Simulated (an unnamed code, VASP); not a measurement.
**Te2W: VASP beside the unnamed code**

One calculation is typed for both programs; each brings its own data sets. How far apart do they land? The cell is taken from a series of runs on this material, whose earlier steps may have relaxed, scaled, displaced or heated it; both programs get it as it stands.

Main program and level: unnamed code; plane waves, with VASP 6.6.1 beside it; LDA.

### 1. Set-up

The cell holds 3 atoms: 1 W and 2 Te. Its edges and angles: a = 3.414 Å, b = 3.338 Å, c = 30.424 Å, α = 90.0°, β = 90.0°, γ = 120.8°. Vacuum lies along c.

Coordinates:

```xyz
3
Lattice="3.4144 0.0000 0.0000 -1.7072 2.8682 0.0000 0.0000 0.0000 30.4240" Properties=species:S:1:pos:R:3
W     0.0000    0.0000   10.0000
Te    0.0000    1.9324   11.8811
Te    1.7072    0.9358    8.1189
```

### 2. VASP: zone-centre phonons, LDA

Second derivatives magnify differences that forces hide, and they need a tight electronic threshold.

Lines of VASP's logs that name or quote its potential files are left out.

Input file INCAR:

```
SYSTEM = Te2W
PREC = Accurate
ENCUT = 600
EDIFF = 1E-08
NELM = 120
ISMEAR = 1
SIGMA = 0.2
LREAL = .FALSE.
ALGO = Normal
GGA = PW92
NBANDS = 15
LASPH = .TRUE.
LORBIT = 11
LWAVE = .FALSE.
LCHARG = .FALSE.
ISIF = 2
IBRION = 8
GGA_COMPAT = .FALSE.
NELMDL = -8
KPAR = 2
```

Input file POSCAR:

```
Te2W
1.0
    3.4143858563      0.0000000000      0.0000000000
   -1.7071929282      2.8682365432      0.0000000000
    0.0000000000      0.0000000000     30.4240000000
W Te
1 2
Direct
    0.0000000000      0.0000000000      0.3286878780
    0.3368678708      0.6737357415      0.3905183870
    0.6631321292      0.3262642585      0.2668573690
```

Input file KPOINTS:

```
Automatic mesh
0
Gamma
15 15 1
0 0 0
```

PAW data sets: W and Te (LDA family, release 64).

The run is started by

```
$ mpirun -np 2 vasp_std
```

Numbers of over 12 decimals in the logs are rounded to 6 here.

What it wrote:

```text
[banner, memory and clock lines left out]
running    2 mpi-ranks, on    1 nodes
 distrk:  each k-point on    1 cores,    2 groups
 distr:  one band on    1 cores,    1 groups

 POSCAR found type information on POSCAR W Te
 POSCAR found :  2 types and       3 ions
|                                                                             |
|               ----> ADVICE to this user running VASP <----                  |
|                                                                             |
|     You enforced a specific xc type in the INCAR file but a different       |
|     [... a line on the potential file left out ...]
|     I HOPE YOU KNOW WHAT YOU ARE DOING!                                     |
|                                                                             |

 LDA part: xc-table for (Slater(with rela. corr.)+PW92), standard interpolation
 POSCAR, INCAR and KPOINTS ok, starting setup
 FFT: planning ... GRIDC
 FFT: planning ... GRID_SOFT
 FFT: planning ... GRID
 WAVECAR not read
 entering main loop
       N       E                     dE             d eps       ncg     rms          rms(c)
DAV:   1     0.125422805774E+03    0.12542E+03   -0.57942E+03  1920   0.929E+02
DAV:   2    -0.736904183698E+01   -0.13279E+03   -0.12409E+03  3158   0.146E+02
DAV:   3    -0.216312082239E+02   -0.14262E+02   -0.14036E+02  2698   0.584E+01
DAV:   4    -0.220494587535E+02   -0.41825E+00   -0.41586E+00  2584   0.131E+01
DAV:   5    -0.220628419760E+02   -0.13383E-01   -0.13380E-01  3051   0.222E+00
DAV:   6    -0.220630348812E+02   -0.19291E-03   -0.19290E-03  2736   0.220E-01
DAV:   7    -0.220630402087E+02   -0.53276E-05   -0.53275E-05  3095   0.342E-02
DAV:   8    -0.220630403172E+02   -0.10852E-06   -0.10843E-06  2770   0.386E-03    0.208E+01
DAV:   9    -0.215448208088E+02    0.51822E+00   -0.11183E+00  2452   0.595E+00    0.954E+00
DAV:  10    -0.214388869083E+02    0.10593E+00   -0.97134E-01  2396   0.588E+00    0.307E+00
DAV:  11    -0.213535523256E+02    0.85335E-01   -0.21433E-01  2270   0.329E+00    0.104E+00
DAV:  12    -0.213526118334E+02    0.94049E-03   -0.49625E-02  2529   0.126E+00    0.735E-01
DAV:  13    -0.213509370503E+02    0.16748E-02   -0.66434E-03  2466   0.534E-01    0.202E-01
DAV:  14    -0.213510049342E+02   -0.67884E-04   -0.90835E-04  2438   0.193E-01    0.814E-02
[...]
DAV:  25    -0.213520487116E+02   -0.13591E-05   -0.23333E-08  2053   0.755E-04    0.474E-04
DAV:  26    -0.213520497932E+02   -0.10815E-05   -0.22014E-08  2071   0.666E-04    0.556E-04
DAV:  27    -0.213520504151E+02   -0.62192E-06   -0.12906E-08  1963   0.489E-04    0.504E-04
DAV:  28    -0.213520505013E+02   -0.86200E-07   -0.85398E-10  2038   0.293E-04    0.242E-04
DAV:  29    -0.213520505522E+02   -0.50892E-07   -0.10233E-09  1688   0.216E-04    0.690E-05
DAV:  30    -0.213520505764E+02   -0.24274E-07    0.50976E-10  1835   0.111E-04    0.946E-05
DAV:  31    -0.213520505882E+02   -0.11786E-07    0.68498E-10  1730   0.436E-05    0.709E-05
DAV:  32    -0.213520505907E+02   -0.24448E-08    0.77550E-10  1569   0.212E-05
   1 F= -.21352051E+02 E0= -.21354316E+02  d E =0.679515E-02
 Linear response reoptimize wavefunctions to high precision
DAV:   1    -0.213520505965E+02   -0.58126E-08    0.75631E-10  1765   0.191E-05
DAV:   2    -0.213520505965E+02   -0.27285E-11    0.78709E-10  1716   0.691E-06
 Linear response DOF=           6
 Linear response progress:
  Degree of freedom:   1/  6
       N       E                     dE             d eps       ncg     rms          rms(c)
RMM:   1    -0.118793700011E+00   -0.11879E+00   -0.95731E-02  3183   0.173E+00
RMM:   2    -0.116727266380E+00    0.20664E-02   -0.24211E-03  2943   0.256E-01    0.103E-01
RMM:   3    -0.116467802496E+00    0.25946E-03   -0.15352E-04  3094   0.677E-02    0.589E-02
RMM:   4    -0.116428002273E+00    0.39800E-04   -0.16898E-04  2994   0.744E-02    0.809E-03
RMM:   5    -0.116451021744E+00   -0.23019E-04   -0.21408E-06  3339   0.982E-03    0.295E-03
RMM:   6    -0.116457968896E+00   -0.69472E-05   -0.20654E-07  3377   0.241E-03    0.850E-04
RMM:   7    -0.116457665346E+00    0.30355E-06   -0.71258E-09  3389   0.838E-04    0.421E-04
RMM:   8    -0.116456215639E+00    0.14497E-05   -0.39650E-09  3457   0.283E-04    0.130E-04
RMM:   9    -0.116455899110E+00    0.31653E-06    0.17577E-09  3531   0.900E-05    0.397E-05
RMM:  10    -0.116455946441E+00   -0.47331E-07    0.83795E-09  3504   0.285E-05    0.886E-06
RMM:  11    -0.116455973863E+00   -0.27422E-07    0.26878E-09  3650   0.987E-06    0.239E-06
RMM:  12    -0.116455977689E+00   -0.38262E-08    0.25902E-09  3229   0.347E-06    0.132E-06
 first order change of Fermi-energy   0.35508E-03
 force on displaced ion       1 direction 1 :  -9.313   0.000   0.000
 Linear response progress:
  Degree of freedom:   2/  6
       N       E                     dE             d eps       ncg     rms          rms(c)
RMM:   1    -0.119446128310E+00   -0.11945E+00   -0.97396E-02  3182   0.174E+00
RMM:   2    -0.117291694666E+00    0.21544E-02   -0.24713E-03  2939   0.254E-01    0.106E-01
RMM:   3    -0.116975603971E+00    0.31609E-03   -0.18099E-04  3070   0.722E-02    0.603E-02
RMM:   4    -0.116899488201E+00    0.76116E-04   -0.20163E-04  3019   0.805E-02    0.866E-03
RMM:   5    -0.116927561586E+00   -0.28073E-04   -0.27111E-06  3344   0.103E-02    0.339E-03
[...]
Degree of freedom:   3/  6
       N       E                     dE             d eps       ncg     rms          rms(c)
RMM:   1    -0.165080902550E+00   -0.16508E+00   -0.13137E-01  3552   0.189E+00
RMM:   2    -0.155820618466E+00    0.92603E-02   -0.52842E-03  2961   0.408E-01    0.179E-01
RMM:   3    -0.155498734518E+00    0.32188E-03   -0.47115E-04  3252   0.113E-01    0.985E-02
RMM:   4    -0.155572266339E+00   -0.73532E-04   -0.21202E-04  3181   0.763E-02    0.342E-02
RMM:   5    -0.155643054018E+00   -0.70788E-04   -0.40865E-05  3264   0.297E-02    0.160E-02
RMM:   6    -0.155706380300E+00   -0.63326E-04   -0.36685E-06  3270   0.122E-02    0.394E-03
RMM:   7    -0.155702474849E+00    0.39055E-05   -0.20517E-07  3380   0.304E-03    0.962E-04
RMM:   8    -0.155702964827E+00   -0.48998E-06   -0.47438E-10  3444   0.761E-04    0.357E-04
RMM:   9    -0.155702703901E+00    0.26093E-06   -0.14521E-08  3420   0.343E-04    0.162E-04
RMM:  10    -0.155702538996E+00    0.16491E-06   -0.24009E-10  3435   0.183E-04    0.666E-05
RMM:  11    -0.155702644615E+00   -0.10562E-06    0.10354E-08  3503   0.106E-04    0.342E-05
RMM:  12    -0.155702688227E+00   -0.43611E-07    0.23843E-08  3532   0.819E-05    0.181E-05
RMM:  13    -0.155702704000E+00   -0.15773E-07    0.37231E-08  3501   0.749E-05    0.856E-06
RMM:  14    -0.155702717218E+00   -0.13218E-07    0.22154E-08  3587   0.366E-05    0.460E-06
RMM:  15    -0.155702707010E+00    0.10208E-07    0.93459E-09  3508   0.108E-05    0.209E-06
RMM:  16    -0.155702710239E+00   -0.32293E-08    0.39508E-09  3279   0.123E-05    0.268E-06
 first order change of Fermi-energy   0.22427E-05
 force on displaced ion       1 direction 3 :   0.000  -0.313 -18.510
 Linear response progress:
  Degree of freedom:   4/  6
       N       E                     dE             d eps       ncg     rms          rms(c)
RMM:   1    -0.371728889627E-01   -0.37173E-01    0.12751E-02  8058   0.103E+00
RMM:   2    -0.365963643025E-01    0.57652E-03   -0.13750E-03  5603   0.249E-01    0.682E-02
RMM:   3    -0.365997586305E-01   -0.33943E-05   -0.76985E-05  5610   0.541E-02    0.395E-02
RMM:   4    -0.366039160598E-01   -0.41574E-05   -0.14324E-05  5775   0.213E-02    0.130E-02
RMM:   5    -0.366046541170E-01   -0.73806E-06   -0.15124E-06  6011   0.674E-03    0.241E-03
RMM:   6    -0.365955356197E-01    0.91185E-05   -0.25356E-07  5849   0.316E-03    0.532E-04
RMM:   7    -0.365954205214E-01    0.11510E-06   -0.22979E-08  6265   0.593E-04    0.480E-04
RMM:   8    -0.365953270831E-01    0.93438E-07   -0.36941E-08  6156   0.210E-04    0.202E-04
RMM:   9    -0.365952210177E-01    0.10607E-06   -0.60181E-09  6236   0.765E-05    0.318E-05
RMM:  10    -0.365951940526E-01    0.26965E-07   -0.12223E-09  6363   0.243E-05    0.156E-05
RMM:  11    -0.365951776667E-01    0.16386E-07   -0.61472E-09  6283   0.881E-06    0.424E-06
RMM:  12    -0.365951732056E-01    0.44612E-08   -0.66648E-09  5965   0.349E-06    0.702E-07
 first order change of Fermi-energy  -0.24211E-03
 force on displaced ion       2 direction 1 :  -5.595   0.003   0.000
 Linear response progress:
  Degree of freedom:   5/  6
       N       E                     dE             d eps       ncg     rms          rms(c)
RMM:   1    -0.363439312363E-01   -0.36344E-01    0.97647E-03  4500   0.101E+00
RMM:   2    -0.357198251012E-01    0.62411E-03   -0.13224E-03  3150   0.243E-01    0.660E-02
RMM:   3    -0.357226199337E-01   -0.27948E-05   -0.68999E-05  3160   0.522E-02    0.382E-02
RMM:   4    -0.357246860041E-01   -0.20661E-05   -0.11830E-05  3270   0.204E-02    0.131E-02
RMM:   5    -0.357253018680E-01   -0.61586E-06   -0.18560E-06  3351   0.853E-03    0.415E-03
RMM:   6    -0.357221179252E-01    0.31839E-05   -0.87127E-07  3328   0.394E-03    0.162E-03
RMM:   7    -0.357168366279E-01    0.52813E-05   -0.14448E-07  3414   0.158E-03    0.424E-04
RMM:   8    -0.357165893484E-01    0.24728E-06    0.47278E-09  3579   0.309E-04    0.342E-04
RMM:   9    -0.357165071307E-01    0.82218E-07    0.12011E-09  3522   0.111E-04    0.673E-05
RMM:  10    -0.357164481055E-01    0.59025E-07    0.18577E-09  3519   0.381E-05    0.816E-06
RMM:  11    -0.357164272697E-01    0.20836E-07    0.26852E-10  3598   0.124E-05    0.489E-06
RMM:  12    -0.357164144518E-01    0.12818E-07   -0.47081E-09  3498   0.687E-06    0.902E-07
RMM:  13    -0.357164140366E-01    0.41522E-09   -0.58407E-09  2895   0.312E-06    0.567E-07
 first order change of Fermi-energy  -0.38270E-01
 force on displaced ion       2 direction 2 :   0.000  -5.816  -0.166
 Linear response progress:
  Degree of freedom:   6/  6
       N       E                     dE             d eps       ncg     rms          rms(c)
RMM:   1    -0.938590422796E-01   -0.93859E-01    0.58458E-02  4586   0.121E+00
RMM:   2    -0.928150662423E-01    0.10440E-02   -0.29735E-03  3093   0.338E-01    0.214E-01
RMM:   3    -0.926366001762E-01    0.17847E-03   -0.71504E-04  3185   0.143E-01    0.182E-01
RMM:   4    -0.926117319887E-01    0.24868E-04   -0.29261E-04  3194   0.748E-02    0.832E-02
RMM:   5    -0.925677884681E-01    0.43944E-04   -0.98275E-05  3220   0.523E-02    0.161E-02
RMM:   6    -0.925623783809E-01    0.54101E-05   -0.37866E-06  3416   0.116E-02    0.750E-03
RMM:   7    -0.925587335083E-01    0.36449E-05   -0.15516E-06  3272   0.632E-03    0.316E-03
RMM:   8    -0.925598964898E-01   -0.11630E-05   -0.11149E-07  3437   0.151E-03    0.206E-03
RMM:   9    -0.925618701247E-01   -0.19736E-05   -0.54844E-08  3352   0.972E-04    0.818E-04
RMM:  10    -0.925635485615E-01   -0.16784E-05   -0.11413E-08  3415   0.439E-04    0.298E-04
RMM:  11    -0.925655190314E-01   -0.19705E-05   -0.15504E-08  3350   0.454E-04    0.154E-04
RMM:  12    -0.925660606337E-01   -0.54160E-06   -0.16496E-07  3590   0.186E-04    0.659E-05
RMM:  13    -0.925676623092E-01   -0.16017E-05   -0.27314E-08  3613   0.399E-04    0.845E-05
RMM:  14    -0.925676571472E-01    0.51620E-08   -0.20307E-07  3708   0.144E-04    0.347E-05
RMM:  15    -0.925677368031E-01   -0.79656E-07   -0.15366E-07  3693   0.115E-04    0.363E-05
RMM:  16    -0.925677816938E-01   -0.44891E-07   -0.17912E-07  3666   0.684E-05    0.115E-05
RMM:  17    -0.925677973121E-01   -0.15618E-07   -0.20422E-08  3614   0.218E-05    0.144E-05
RMM:  18    -0.925678105969E-01   -0.13285E-07    0.26764E-09  3748   0.351E-05    0.661E-06
RMM:  19    -0.925678185802E-01   -0.79833E-08   -0.32610E-08  3292   0.948E-06    0.620E-06
 first order change of Fermi-energy  -0.43752E+00
 force on displaced ion       2 direction 3 :   0.000  -0.171 -11.794
 Linear response finished
```

From OUTCAR (step 2):

```text
ion  position               nearest neighbor table
   1  0.000  0.000  0.329-   3 2.70   2 2.70   3 2.71   2 2.71   3 2.71   2 2.71
   2  0.337  0.674  0.391-   1 2.70   1 2.71   1 2.71
   3  0.663  0.326  0.267-   1 2.70   1 2.71   1 2.71

  LATTYP: Found a base centered orthorhombic cell.
 ALAT       =     3.4143858563
 B/A-ratio  =     1.6800892834
 C/A-ratio  =     8.9105336305

 Subroutine GETGRP returns: Found  4 space group operations
 (whereof  2 operations were pure point group operations)

The static configuration has the point symmetry C_1h.
 The point group associated with its full space group is C_2h.

 Found     64 irreducible k-points:

   k-points           NKPTS =     64   k-points in BZ     NKDIM =     64   number of bands    NBANDS=     15

   dimension x,y,z NGX =    28 NGY =   28 NGZ =  250
   dimension x,y,z NGXF=    56 NGYF=   56 NGZF=  500

   ENCUT  =  600.0 eV  44.10 Ry    6.64 a.u.   6.82  6.67 60.76*2*pi/ulx,y,z

   NELECT =      18.0000    total number of electrons

 k-points in reciprocal lattice and weights: Automatic mesh
   0.00000000  0.00000000  0.00000000       0.004
   0.06666667  0.00000000  0.00000000       0.018
   0.13333333  0.00000000  0.00000000       0.018
   0.20000000 -0.00000000  0.00000000       0.018
   0.26666667  0.00000000  0.00000000       0.018
   0.33333333 -0.00000000  0.00000000       0.018
   0.40000000 -0.00000000  0.00000000       0.018
   0.46666667  0.00000000  0.00000000       0.018
   0.00000000  0.06666667  0.00000000       0.009
[...]
0.00000000  0.46666667  0.00000000       0.009
   0.06666667  0.46666667  0.00000000       0.009

 average (electrostatic) potential at core
       1 -47.6107       2 -96.8982       3 -96.8982

  Total       -0.1544872      2.1878792     -0.0875170     -0.0000000     -0.0070323      0.0000000
  in kB       -0.8307286     11.7649490     -0.4706080     -0.0000000     -0.0378148      0.0000000
  external PRESSURE =       3.4878708 kB  Pullay stress =       0.0000000 kB

  energy-cutoff  :      600.00
  volume of cell :      297.95
      direct lattice vectors                 reciprocal lattice vectors
     3.414385856  0.000000000  0.000000000     0.292878439  0.174323140  0.000000000
    -1.707192928  2.868236543  0.000000000     0.000000000  0.348646280  0.000000000
     0.000000000  0.000000000 30.424000000     0.000000000  0.000000000  0.032868788

 POSITION                                       TOTAL-FORCE (eV/Angst)
 -----------------------------------------------------------------------------------
      0.00000      0.00000     10.00000         0.000000      0.000000      0.000000
      0.00000      1.93243     11.88113         0.000000     -0.001869     -0.021834
      1.70719      0.93580      8.11887        -0.000000      0.001869      0.021834
 -----------------------------------------------------------------------------------
    total drift:                               -0.000000     -0.000000      0.000004

 Eigenvectors and eigenvalues of the dynamical matrix
 ----------------------------------------------------

   1 f  =    6.508818 THz    40.896110 2PiTHz  217.110803 cm-1    26.918297 meV
             X         Y         Z           dx          dy          dz
      0.000000  0.000000 10.000000     0.000000   -0.027596   -0.761856
      0.000000  1.932433 11.881131    -0.000000    0.016338    0.457318
      1.707193  0.935803  8.118869    -0.000000    0.016338    0.457318

   2 f  =    5.239615 THz    32.921472 2PiTHz  174.774744 cm-1    21.669297 meV
             X         Y         Z           dx          dy          dz
      0.000000  0.000000 10.000000     0.000000   -0.000000   -0.000000
      0.000000  1.932433 11.881131    -0.000000    0.017077    0.706901
      1.707193  0.935803  8.118869     0.000000   -0.017077   -0.706901

   3 f  =    4.765703 THz    29.943796 2PiTHz  158.966745 cm-1    19.709356 meV
             X         Y         Z           dx          dy          dz
      0.000000  0.000000 10.000000    -0.000000    0.761912   -0.027404
      0.000000  1.932433 11.881131     0.000000   -0.457272    0.016498
      1.707193  0.935803  8.118869     0.000000   -0.457272    0.016498

   4 f  =    4.615272 THz    28.998610 2PiTHz  153.948908 cm-1    19.087223 meV
             X         Y         Z           dx          dy          dz
      0.000000  0.000000 10.000000    -0.762357   -0.000000    0.000000
      0.000000  1.932433 11.881131     0.457609    0.000000   -0.000000
      1.707193  0.935803  8.118869     0.457609    0.000000   -0.000000

   5 f  =    3.570808 THz    22.436046 2PiTHz  119.109322 cm-1    14.767667 meV
             X         Y         Z           dx          dy          dz
      0.000000  0.000000 10.000000    -0.000000   -0.000000    0.000000
      0.000000  1.932433 11.881131    -0.000000    0.706901   -0.017077
      1.707193  0.935803  8.118869     0.000000   -0.706901    0.017077

   6 f  =    3.537412 THz    22.226213 2PiTHz  117.995352 cm-1    14.629552 meV
             X         Y         Z           dx          dy          dz
      0.000000  0.000000 10.000000     0.000000   -0.000000    0.000000
      0.000000  1.932433 11.881131     0.707107    0.000000   -0.000000
      1.707193  0.935803  8.118869    -0.707107   -0.000000    0.000000

   7 f/i=    0.000261 THz     0.001640 2PiTHz    0.008708 cm-1     0.001080 meV
             X         Y         Z           dx          dy          dz
      0.000000  0.000000 10.000000     0.000000   -0.201432   -0.614942
      0.000000  1.932433 11.881131     0.000000   -0.167871   -0.512303
      1.707193  0.935803  8.118869     0.000000   -0.167871   -0.512303

   8 f/i=    0.000316 THz     0.001983 2PiTHz    0.010528 cm-1     0.001305 meV
             X         Y         Z           dx          dy          dz
      0.000000  0.000000 10.000000     0.647157    0.000000    0.000000
      0.000000  1.932433 11.881131     0.539067    0.000000    0.000000
      1.707193  0.935803  8.118869     0.539067    0.000000    0.000000

   9 f/i=    0.001655 THz     0.010400 2PiTHz    0.055211 cm-1     0.006845 meV
             X         Y         Z           dx          dy          dz
      0.000000  0.000000 10.000000     0.000000    0.614942   -0.201667
      0.000000  1.932433 11.881131     0.000000    0.512304   -0.167730
      1.707193  0.935803  8.118869     0.000000    0.512304   -0.167730

 ELASTIC MODULI CONTR FROM IONIC RELAXATION (kBar)
 Direction    XX          YY          ZZ          XY          YZ          ZX
 --------------------------------------------------------------------------------
 XX        -124.0020    -61.7855   -227.9784      0.0000     77.8228     -0.0000
 YY         -61.7855   -117.2429   -218.1754      0.0000    -85.8778      0.0000
 ZZ        -227.9784   -218.1754   -545.6467      0.0000     -7.7087      0.0000
 XY           0.0000      0.0000      0.0000    -27.0885      0.0000     75.5165
 YZ          77.8228    -85.8778     -7.7087      0.0000   -228.5663      0.0000
 ZX          -0.0000      0.0000      0.0000     75.5165      0.0000   -210.5229
 --------------------------------------------------------------------------------
```

This run has no spin polarisation, so a moment on W, if there is one, isn't seen. The data set W keeps the semicore shell frozen, which is cheaper and a little less accurate.

(Continued in part 2 of 2.)

[Lines on the potential files, build, host, timing and source positions are cut from VASP's logs without a mark.]

[Logs are printed without paths, hosts, clocks, repeated set-up lines and the standing remarks that a program may print on its own settings, such as how far it seeks lower states.]

[Hosts, paths, dates, database ids (printed as entryN), source tags and the programs' standing remarks are cut or masked in the printed files.]

[VASP runs that did not converge can be left out without a line of their own.]
